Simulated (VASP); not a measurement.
A convergence study with VASP on ZrO2 (fluorite): a few settings are varied, all else stays as given below, so the limit is that of these other settings. The cell's lengths are 1 % over those of the tabulated start and one atom is moved, so it is off equilibrium.

```yaml
crystal:
  lattice:
    - [0.00000, 2.57045, 2.57045]
    - [2.57045, 0.00000, 2.57045]
    - [2.57045, 2.57045, 0.00000]
  atoms:
    - { symbol: Zr, position: [0.00000, 0.00000, 0.00000] }
    - { symbol: O, position: [0.25000, 0.25000, 0.25000] }
    - { symbol: O, position: [0.73821, 0.76179, 0.76179] }
```

These are PBE GGA, VASP's PBE PAW potentials (set 64) (plane waves; VASP) values and carry that method's errors. The last row used: 900 eV cut-off, 6×6×6 Γ-centred mesh, Gaussian smearing of 0.050 eV, potentials Zr_sv O_h.

Gaps are read on the run's mesh, which can miss a band edge. Energies of different potentials or hybrids have different zeros.

```json
[
 {"setting": "ENCUT = 300, POTCAR Zr_sv O", "E (eV/atom)": "(withheld)", "pressure (GPa)": "(withheld)", "largest force (eV/Å)": "(withheld)", "gap on the mesh (eV)": "(withheld)", "plane waves": "411"},
 {"setting": "ENCUT = 400, POTCAR Zr_sv O", "E (eV/atom)": "-9.5275", "pressure (GPa)": "-8.70", "largest force (eV/Å)": "0.569", "gap on the mesh (eV)": "3.278", "plane waves": "636"},
 {"setting": "ENCUT = 520, POTCAR Zr_sv O", "E (eV/atom)": "-9.5158", "pressure (GPa)": "-2.80", "largest force (eV/Å)": "0.573", "gap on the mesh (eV)": "3.266", "plane waves": "941"},
 {"setting": "ENCUT = 700, POTCAR Zr_sv O", "E (eV/atom)": "-9.5199", "pressure (GPa)": "-3.03", "largest force (eV/Å)": "0.573", "gap on the mesh (eV)": "3.269", "plane waves": "1458"},
 {"setting": "ENCUT = 900, POTCAR Zr_sv O", "E (eV/atom)": "-9.5209", "pressure (GPa)": "-2.67", "largest force (eV/Å)": "0.573", "gap on the mesh (eV)": "3.270", "plane waves": "2100"},
 {"setting": "ENCUT = 300, POTCAR Zr_sv O_s", "E (eV/atom)": "-9.5162", "pressure (GPa)": "-4.52", "largest force (eV/Å)": "0.581", "gap on the mesh (eV)": "3.271", "plane waves": "411"},
 {"setting": "ENCUT = 400, POTCAR Zr_sv O_s", "E (eV/atom)": "-9.5133", "pressure (GPa)": "-2.94", "largest force (eV/Å)": "0.577", "gap on the mesh (eV)": "3.271", "plane waves": "636"},
 {"setting": "ENCUT = 520, POTCAR Zr_sv O_s", "E (eV/atom)": "-9.5173", "pressure (GPa)": "-2.81", "largest force (eV/Å)": "0.577", "gap on the mesh (eV)": "3.272", "plane waves": "941"},
 {"setting": "ENCUT = 700, POTCAR Zr_sv O_s", "E (eV/atom)": "-9.5178", "pressure (GPa)": "-2.56", "largest force (eV/Å)": "0.577", "gap on the mesh (eV)": "3.272", "plane waves": "1458"},
 {"setting": "ENCUT = 900, POTCAR Zr_sv O_s", "E (eV/atom)": "-9.5179", "pressure (GPa)": "-2.55", "largest force (eV/Å)": "0.577", "gap on the mesh (eV)": "3.272", "plane waves": "2100"},
 {"setting": "ENCUT = 300, POTCAR Zr_sv O_h", "E (eV/atom)": "-8.6055", "pressure (GPa)": "-238.52", "largest force (eV/Å)": "0.744", "gap on the mesh (eV)": "2.799", "plane waves": "411"},
 {"setting": "ENCUT = 400, POTCAR Zr_sv O_h", "E (eV/atom)": "(withheld)", "pressure (GPa)": "(withheld)", "largest force (eV/Å)": "(withheld)", "gap on the mesh (eV)": "(withheld)", "plane waves": "636"},
 {"setting": "ENCUT = 520, POTCAR Zr_sv O_h", "E (eV/atom)": "-9.3611", "pressure (GPa)": "-68.98", "largest force (eV/Å)": "0.580", "gap on the mesh (eV)": "3.266", "plane waves": "941"},
 {"setting": "ENCUT = 700, POTCAR Zr_sv O_h", "E (eV/atom)": "-9.5109", "pressure (GPa)": "-14.71", "largest force (eV/Å)": "0.591", "gap on the mesh (eV)": "3.270", "plane waves": "1458"},
 {"setting": "ENCUT = 900, POTCAR Zr_sv O_h", "E (eV/atom)": "-9.5213", "pressure (GPa)": "-3.31", "largest force (eV/Å)": "0.572", "gap on the mesh (eV)": "3.270", "plane waves": "2100"}
]
```

**Question.** Some entries are withheld; supply them.

**Answer.** 
- ENCUT = 300, POTCAR Zr_sv O, E (eV/atom): -9.6305
- ENCUT = 300, POTCAR Zr_sv O, pressure (GPa): -46.79
- ENCUT = 300, POTCAR Zr_sv O, largest force (eV/Å): 0.588
- ENCUT = 300, POTCAR Zr_sv O, gap on the mesh (eV): 3.323
- ENCUT = 400, POTCAR Zr_sv O_h, E (eV/atom): -8.8596
- ENCUT = 400, POTCAR Zr_sv O_h, pressure (GPa): -155.77
- ENCUT = 400, POTCAR Zr_sv O_h, largest force (eV/Å): 0.538
- ENCUT = 400, POTCAR Zr_sv O_h, gap on the mesh (eV): 3.200

Left out are rungs that failed or repeat a setting and relaxations that didn't move; long series are thinned to 24 rows.

The compound is ZrO2 in the fluorite structure, the high-temperature cubic form, which is unstable at 0 K; the monoclinic form is the stable one. The cell was not relaxed at this level, it is distorted from the ideal structure.
